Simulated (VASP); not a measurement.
All values below come from PBE GGA, VASP's PBE PAW potentials (set 64) (plane waves; VASP 6.6.1).

The input files of a VASP run:

**KPOINTS**
```
Automatic mesh
0
Gamma
14 14 14
0 0 0
```

File POSCAR:
```
Ir
1
    0.0000000000     1.9615912664     1.9615912664
    1.9615912664     0.0000000000     1.9615912664
    1.9615912664     1.9615912664     0.0000000000
Ir
1
Direct
  0.0000000000   0.0000000000   0.0000000000
```

**INCAR**
```
# general
SYSTEM  = Ir
PREC    = Accurate
ENCUT   = 400   # plane-wave cut-off (eV)
LREAL   = .FALSE.   # projection in real space or not
LASPH   = .TRUE.

# electronic loop
EDIFF   = 1E-8   # SCF stop (eV)
NELM    = 100   # most electronic steps
ALGO    = Normal   # blocked Davidson
LMAXMIX = 6

# smearing
ISMEAR  = 1   # Methfessel-Paxton
SIGMA   = 0.1   # width (eV)

# functional
GGA     = PE

# ions
IBRION  = 1
NSW     = 30
ISIF    = 2
EDIFFG  = -0.001   # ionic stop

# output
LWAVE   = .FALSE.
LCHARG  = .FALSE.
```

POTCAR, in this order: Ir (PBE.64 set). Program: vasp_std.

The run wrote:

**OUTCAR**
```
 ion  position               nearest neighbor table
   1  0.000  0.000  0.000-
  LATTYP: Found a face centered cubic cell.
 ALAT       =     3.9231825328
 Subroutine PRICEL returns:
 Original cell was already a primitive cell.
 Subroutine GETGRP returns: Found 48 space group operations
The static configuration has the point symmetry O_h .
The dynamic configuration has the point symmetry O_h .
 Subroutine INISYM returns: Found 48 space group operations
 Subroutine IBZKPT returns following result:
 Found    104 irreducible k-points:

 Following reciprocal coordinates:
            Coordinates               Weight
  0.000000  0.000000  0.000000      1.000000
  0.071429  0.000000  0.000000      8.000000
  0.142857  0.000000  0.000000      8.000000
  0.214286  0.000000  0.000000      8.000000
  0.285714  0.000000  0.000000      8.000000
  0.357143  0.000000  0.000000      8.000000
  0.428571  0.000000  0.000000      8.000000
  0.500000  0.000000  0.000000      4.000000
  0.071429  0.071429  0.000000      6.000000
  0.142857  0.071429  0.000000     24.000000
  0.214286  0.071429  0.000000     24.000000
  0.285714  0.071429  0.000000     24.000000
  0.357143  0.071429  0.000000     24.000000
  0.428571  0.071429  0.000000     24.000000
  0.500000  0.071429  0.000000     24.000000
 -0.428571  0.071429  0.000000     24.000000
 -0.357143  0.071429  0.000000     24.000000
 -0.285714  0.071429  0.000000     24.000000
 -0.214286  0.071429  0.000000     24.000000
 -0.142857  0.071429  0.000000     24.000000
 -0.071429  0.071429  0.000000     12.000000
  0.142857  0.142857  0.000000      6.000000
  0.214286  0.142857  0.000000     24.000000
  0.285714  0.142857  0.000000     24.000000
  0.357143  0.142857  0.000000     24.000000
  0.428571  0.142857  0.000000     24.000000
  0.500000  0.142857  0.000000     24.000000
 -0.428571  0.142857  0.000000     24.000000
 -0.357143  0.142857  0.000000     24.000000
 -0.285714  0.142857  0.000000     24.000000
 -0.214286  0.142857  0.000000     24.000000
 -0.142857  0.142857  0.000000     12.000000
  0.214286  0.214286  0.000000      6.000000
  0.285714  0.214286  0.000000     24.000000
  0.357143  0.214286  0.000000     24.000000
  0.428571  0.214286  0.000000     24.000000
  0.500000  0.214286  0.000000     24.000000
 -0.428571  0.214286  0.000000     24.000000
 -0.357143  0.214286  0.000000     24.000000
 -0.285714  0.214286  0.000000     24.000000
   k-points           NKPTS =    104   k-points in BZ     NKDIM =    104   number of bands    NBANDS=      8
   number of dos      NEDOS =    301   number of ions     NIONS =      1
   total plane-waves  NPLWV =   5832
   dimension x,y,z NGX =    18 NGY =   18 NGZ =   18
   dimension x,y,z NGXF=    36 NGYF=   36 NGZF=   36
   ions per type =               1
   PREC   = accura    normal or accurate (medium, high low for compatibility)
   ISTART =      0    job   : 0-new  1-cont  2-samecut
   ICHARG =      2    charge: 1-file 2-atom 10-const
   ISPIN  =      1    spin polarized calculation?
   LNONCOLLINEAR =      F non collinear calculations
   LSORBIT =      F    spin-orbit coupling
   INIWAV =      1    electr: 0-lowe 1-rand  2-diag
   ENCUT  =  400.0 eV  29.40 Ry    5.42 a.u.   4.52  4.52  4.52*2*pi/ulx,y,z
   NELM   =    100;   NELMIN=  2; NELMDL= -5     # of ELM steps
   EDIFF  = 0.1E-07   stopping-criterion for ELM
   LREAL  =      F    real-space projection
   NLSPLINE    = F    spline interpolate recip. space projectors
   LMAXMIX     =    6 max onsite mixed and CHGCAR
   VOSKOWN=      0    Vosko Wilk Nusair interpolation
...
```

OSZICAR:
```
       N       E                     dE             d eps       ncg     rms          rms(c)
DAV:   1     0.311425213499E+02    0.31143E+02   -0.37831E+03  1816   0.808E+02
DAV:   2    -0.888623439975E+01   -0.40029E+02   -0.37632E+02  1672   0.180E+02
DAV:   3    -0.940373945218E+01   -0.51751E+00   -0.51675E+00  2432   0.270E+01
DAV:   4    -0.940642471424E+01   -0.26853E-02   -0.26850E-02  2096   0.140E+00
DAV:   5    -0.940643907275E+01   -0.14359E-04   -0.14359E-04  2528   0.623E-02    0.127E+01
DAV:   6    -0.890084123331E+01    0.50560E+00   -0.11820E+00  1936   0.148E+01    0.503E+00
DAV:   7    -0.882267040550E+01    0.78171E-01   -0.30587E-01  2088   0.698E+00    0.162E+00
DAV:   8    -0.881829258174E+01    0.43778E-02   -0.18021E-03  1832   0.644E-01    0.822E-01
DAV:   9    -0.881670809450E+01    0.15845E-02   -0.11150E-03  2112   0.535E-01    0.129E-02
DAV:  10    -0.881671445547E+01   -0.63610E-05   -0.49077E-06  2288   0.237E-02    0.770E-03
DAV:  11    -0.881671518154E+01   -0.72607E-06   -0.30315E-07  2224   0.591E-03    0.126E-03
DAV:  12    -0.881671507874E+01    0.10281E-06   -0.75920E-09  1736   0.129E-03    0.161E-04
DAV:  13    -0.881671506053E+01    0.18206E-07   -0.30895E-10  1008   0.194E-04    0.449E-05
DAV:  14    -0.881671505749E+01    0.30391E-08   -0.39605E-11   920   0.660E-05
   1 F= -.88167151E+01 E0= -.88161675E+01  d E =-.881672E+01
```

File OUTCAR:
```
------------------------ aborting loop because EDIFF is reached ----------------------------------------
  FORCE on cell =-STRESS in cart. coord.  units (eV):
  Direction    XX          YY          ZZ          XY          YZ          ZX
  --------------------------------------------------------------------------------------
  Total       -1.1406481     -1.1406481     -1.1406481      0.0000000      0.0000000      0.0000000
  in kB     -121.0616866   -121.0616866   -121.0616866      0.0000000      0.0000000      0.0000000
  external PRESSURE =    -121.0616866 kB  Pullay stress =       0.0000000 kB
  volume of cell :       15.10
      direct lattice vectors                 reciprocal lattice vectors
     0.000000000  1.961591266  1.961591266    -0.254895099  0.254895099  0.254895099
     1.961591266  0.000000000  1.961591266     0.254895099 -0.254895099  0.254895099
     1.961591266  1.961591266  0.000000000     0.254895099  0.254895099 -0.254895099
 POSITION                                       TOTAL-FORCE (eV/Angst)
 -----------------------------------------------------------------------------------
      0.00000      0.00000      0.00000         0.000000      0.000000      0.000000
 -----------------------------------------------------------------------------------
    total drift:                                0.000000     -0.000000      0.000000
  FREE ENERGIE OF THE ION-ELECTRON SYSTEM (eV)
  ---------------------------------------------------
  free  energy   TOTEN  =        -8.8167150575 eV

  energy  without entropy=       -8.8150722613  energy(sigma->0) =       -8.81616746

 reached required accuracy - stopping structural energy minimisation
```
(Selected blocks of OUTCAR.)

The compound is Ir in the fcc structure. This cell is one point of a volume scan, at 1.04 of the reference volume. The start is the result of an earlier pass.
